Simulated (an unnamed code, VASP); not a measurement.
# Cross-check of TiS2 between VASP and the unnamed code, part 3 of 3

One calculation is typed for both programs; each brings its own data sets. How far apart do they land? The cell is taken from a series of runs on this material, whose earlier steps may have relaxed, scaled, displaced or heated it; both programs get it as it stands.

VASP 6.6.1 and the unnamed code.

So far: The structure; the unnamed code: zone-centre phonons, LDA, pair 1; VASP: zone-centre phonons, LDA, pair 1; Comparison.

## 5. VASP: zone-centre phonons, LDA, pair 2

Level of this step: LDA, no spin polarisation; plane waves and PAW (Ti_sv, S) (VASP).

Second derivatives magnify differences that forces hide, and they need a tight electronic threshold.

INCAR reads:

```
SYSTEM = TiS2
PREC = Accurate
ENCUT = 500
EDIFF = 1E-08
NELM = 120
ISMEAR = 1
SIGMA = 0.2
LREAL = .FALSE.
ALGO = Normal
GGA = PW92
NBANDS = 18
LASPH = .TRUE.
LORBIT = 11
LWAVE = .FALSE.
LCHARG = .FALSE.
ISIF = 2
IBRION = 8
GGA_COMPAT = .FALSE.
NELMDL = -8
KPAR = 2
```

POSCAR reads:

```
TiS2
1.0
    3.3200996716      0.0000000000      0.0000000000
   -1.6600498358      2.9903022850      0.0000000000
    0.0000000000      0.0000000000     29.5040000000
Ti S
1 2
Direct
    0.0000000000      0.0000000000      0.3389370933
    0.3308985190      0.6617970381      0.3859355638
    0.6691014810      0.3382029619      0.2919386228
```

KPOINTS reads:

```
Automatic mesh
0
Gamma
15 15 1
0 0 0
```

Potentials, in the order of the species: Ti_sv and S (LDA family, release 64).

On the command line:

```sh
$ mpirun -np 2 vasp_std
```

Numbers of over 12 decimals in the logs are rounded to 6 here.

The program printed:

```text
[banner, memory and clock lines left out]
running    2 mpi-ranks, on    1 nodes
[...]
[... a notice as in an earlier step ...]

 LDA part: xc-table for (Slater(with rela. corr.)+PW92), standard interpolation
 POSCAR, INCAR and KPOINTS ok, starting setup
[...]
entering main loop
       N       E                     dE             d eps       ncg     rms          rms(c)
DAV:   1     0.174408634608E+03    0.17441E+03   -0.10534E+04  2816   0.978E+02
DAV:   2     0.151865908382E+01   -0.17289E+03   -0.16848E+03  3050   0.243E+02
DAV:   3    -0.242448470806E+02   -0.25764E+02   -0.25661E+02  3898   0.875E+01
DAV:   4    -0.253766618333E+02   -0.11318E+01   -0.11296E+01  3206   0.181E+01
[...]
DAV:  31    -0.217938158734E+02   -0.27435E-07   -0.32714E-10  1658   0.182E-04    0.958E-05
DAV:  32    -0.217938158882E+02   -0.14812E-07    0.52096E-11  1458   0.786E-05    0.518E-05
DAV:  33    -0.217938158925E+02   -0.42496E-08    0.16628E-10  1508   0.522E-05
   1 F= -.21793816E+02 E0= -.21794803E+02  d E =0.296056E-02
[...]
RMM:  17    -0.989272561311E-01   -0.41839E-07   -0.44038E-08  5831   0.669E-05    0.639E-06
RMM:  18    -0.989272374768E-01    0.18654E-07   -0.60406E-08  6223   0.505E-05    0.341E-06
RMM:  19    -0.989272322694E-01    0.52074E-08   -0.45768E-08  6165   0.409E-05    0.952E-07
 first order change of Fermi-energy   0.12989E+00
 force on displaced ion       2 direction 2 :  -0.000  -4.123   0.401
 Linear response progress:
  Degree of freedom:   6/  6
       N       E                     dE             d eps       ncg     rms          rms(c)
RMM:   1    -0.167324994415E+00   -0.16732E+00   -0.17345E-01  5712   0.205E+00
RMM:   2    -0.148165394332E+00    0.19160E-01   -0.12816E-02  4660   0.640E-01    0.178E-01
RMM:   3    -0.148514386645E+00   -0.34899E-03   -0.13961E-03  4400   0.268E-01    0.132E-01
RMM:   4    -0.148575267894E+00   -0.60881E-04   -0.68544E-04  4603   0.203E-01    0.684E-02
[...]
RMM:  20    -0.148673593876E+00    0.10494E-07    0.15782E-07  5946   0.629E-05    0.287E-06
RMM:  21    -0.148673600994E+00   -0.71184E-08   -0.14395E-07  5564   0.541E-05    0.126E-06
RMM:  22    -0.148673598237E+00    0.27573E-08   -0.10966E-08  5909   0.459E-05    0.867E-07
 first order change of Fermi-energy  -0.68717E+00
 force on displaced ion       2 direction 3 :   0.000   0.423  -9.742
 Linear response finished
```

Parts of OUTCAR (step 5):

```text
  Total       -0.3801911     -1.9125575     -0.0116693      0.0000000     -0.0012229      0.0000000
  in kB       -2.0795309    -10.4611149     -0.0638273      0.0000000     -0.0066891      0.0000000
  external PRESSURE =      -4.2014910 kB  Pullay stress =       0.0000000 kB

 POSITION                                       TOTAL-FORCE (eV/Angst)
 -----------------------------------------------------------------------------------
      0.00000      0.00000     10.00000         0.000000      0.000000      0.000000
     -0.00000      1.97897     11.38664        -0.000000     -0.000423      0.005235
      1.66005      1.01133      8.61336         0.000000      0.000423     -0.005235
 -----------------------------------------------------------------------------------
    total drift:                                0.000000     -0.000000      0.000031

[... 1 part as in an earlier step ...]

[... 1 further part left out ...]
```

## 6. The unnamed code: zone-centre phonons, LDA, pair 2

The same cell, functional (in two slightly different forms), mesh and smearing now go to the unnamed code, which takes its cutoff from its data sets.

The cell is taken from a series of runs on this material, whose earlier steps may have relaxed, scaled, displaced or heated it; both programs get it as it stands.

input.yaml reads:

```yaml
crystal:
  lattice:
    - [3.3200996716, 0.0, 0.0]
    - [-1.6600498358, 2.990302285, 0.0]
    - [0.0, 0.0, 29.504]
  atoms:
    - { symbol: Ti, position: [0.0, 0.0, 0.3389370933] }
    - { symbol: S, position: [0.3308985191, 0.6617970381, 0.3859355638] }
    - { symbol: S, position: [0.6691014809, 0.3382029619, 0.2919386228] }
  periodic: [true, true, false]
kpoints:
  mp_grid: { grid: [15, 15, 1] }
hamiltonian:
  xc: lda
  pseudopotentials: { kind: paw, paw: { folder: soft_1 }, xc_functional: pbe }
scf:
  occupations: { method: methfessel_paxton, width: 0.2 }
output:
  eigenvalues: true
phonons:
  method: dfpt
```

On the command line:

```sh
$ dft run input.yaml --threads 4 --pin off --max-ram 16384MiB --backend cpu --events-out ev --progress --plain --runs-dir out
```

The program printed:

```text
[...]
Crystal: 3 atoms, lattice volume = 292.919 Å³
Basis set: ecut = 420 eV, 5751 PW (Γ), exchange–correlation on 48×48×400 points (8 copies of the dense FFT grid, shifted against one another)
Bands: 16, of which v1, the nominal top of the filled ones, is band 12 counted from 1 (11 counted from 0)
Symmetry: 4 space group operations
[...]
k-point 2: bands = [... 8 lower, -8.6571, -7.4458, -6.9824, -6.4857, -5.4517, -4.7748, -4.4837, -2.8225]
  k-point 63: bands = [... 8 lower, -8.9600, -8.7978, -8.6233, -7.6249, -5.0840, -4.5207, -4.0869, -3.0994]
[...]
ASR residual: 6.168e-5 → 0.000e0 eV/Å²; symmetrization residual: 2.112e-5 eV/Å²
[...]
ASR residual per site (eV/Å²): 6.17e-5 2.46e-5 2.39e-5
  Γ frequencies (cm⁻¹): 0.00 0.00 0.00 156.56 156.79 242.80 248.00 326.57 372.22
[...]
[key lines of the parts left out:]
SCF converged after 12 iterations
Free energy (F): -4193.274542 eV
Fermi energy:    -5.952751 eV
```

Run time: 97 s. Hardware: 4 threads of Arm Neoverse V1, shared host; peak memory 1.3 GiB.

## 7. Differences

Compared:

| quantity | unnamed code | VASP | difference |
| --- | --- | --- | --- |
| optical mode 1 (cm⁻¹) | 156.6 | 157.5 | -0.62 % |
| optical mode 2 (cm⁻¹) | 156.8 | 157.8 | -0.65 % |
| optical mode 3 (cm⁻¹) | 242.8 | 242.4 | +0.16 % |
| optical mode 4 (cm⁻¹) | 248.0 | 247.9 | +0.03 % |
| optical mode 5 (cm⁻¹) | 326.6 | 326.3 | +0.07 % |
| optical mode 6 (cm⁻¹) | 372.2 | 372.1 | +0.04 % |

Modes are paired by rising frequency, not by their patterns, so a pair may set unlike modes beside each other; they are those without the splitting of longitudinal modes. Where the cell holds vacuum, a pressure given here is an average over it and none of the material.

## 8. Outcome

| Property | Result |
| --- | --- |
| r.m.s. difference of the optical zone-centre modes, each program's sorted by frequency (zone-centre phonons, LDA, pair 1) | 0.68 cm⁻¹ |
| difference in optical mode 1 (zone-centre phonons, LDA, pair 1) | -0.8 % |
| r.m.s. difference of the optical zone-centre modes, each program's sorted by frequency (zone-centre phonons, LDA, pair 2) | 0.61 cm⁻¹ |
| difference in optical mode 2 (zone-centre phonons, LDA, pair 2) | -0.7 % |

The r.m.s. difference of the optical zone-centre modes, each program's sorted by frequency is 0.68 cm⁻¹ (zone-centre phonons, LDA, pair 1). Among the rows given in per cent, the largest difference of the zone-centre phonons, LDA, pair 1 pair is in optical mode 1, -0.8 %. Among the rows given in per cent, the largest difference of the zone-centre phonons, LDA, pair 2 pair is in optical mode 2, -0.7 %. Such differences can come from data sets, numerical settings and the points named under the comparisons, not from the functional's error against experiment.

[Lines on the potential files, build, host, timing and source positions are cut from VASP's logs without a mark.]

[Logs are printed without paths, hosts, clocks, repeated set-up lines and the standing remarks that a program may print on its own settings, such as how far it seeks lower states.]

[Hosts, paths, dates, database ids (printed as entryN), source tags and the programs' standing remarks are cut or masked in the printed files.]

[VASP runs that did not converge can be left out without a line of their own.]
